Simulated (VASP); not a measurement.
Consider the following.

```
GdMnSi
1.0
    3.90302     0.00000     0.00000
    0.00000     3.90302     0.00000
    0.00000     0.00000     7.02867
Gd Mn Si
2 2 2
Direct
  0.00000   0.50000   0.33003
  0.50000   0.00000   0.66997
  0.00000   0.00000   0.00000
  0.50000   0.50000   0.00000
  0.00000   0.50000   0.80223
  0.50000   0.00000   0.19777
```

Level of theory: PBEsol GGA, VASP's PBE PAW potentials (set 64) (plane waves; VASP 6.6.1). Settings: 400 eV cut-off, 9×9×5 Γ-centred mesh, tetrahedra with Blöchl corrections, potentials Gd_3 Mn_pv Si.

The 4f electrons are frozen in the core of the lanthanide potential, so 4f levels, which can set the real gap, and their magnetism are missing. The run starts with the Mn moments parallel (ferromagnetic); antiferromagnetic orders weren't compared here, so this needn't be the magnetic ground state.

**Question.** Estimate the cell moment, energy per atom (σ→0), band gap (on the k-mesh) with the smallest direct gap where there is one.

**Answer.** 
```
Item                                                         Value
------------------------  ----------------------------------------
band gap (on the k-mesh)  none (metal, semimetal or under 0.01 eV)
cell moment                                                3.64 μB
energy per atom (σ→0)                               -7.412 eV/atom
```

**Question.** Give the moment on each site (PAW-sphere projection).

**Answer.** 
```csv
site,moment (μB)
Gd1,-0.06
Gd2,-0.06
Mn3,1.92
Mn4,1.92
Si5,-0.06
Si6,-0.06
```

The absolute energy has meaning only against runs of the same code, potentials and settings.

The structure comes from a computed database's GdMnSi entry (P4/nmm); how it stands against other phases isn't given here. It was relaxed first, which changed the volume by -9 %.
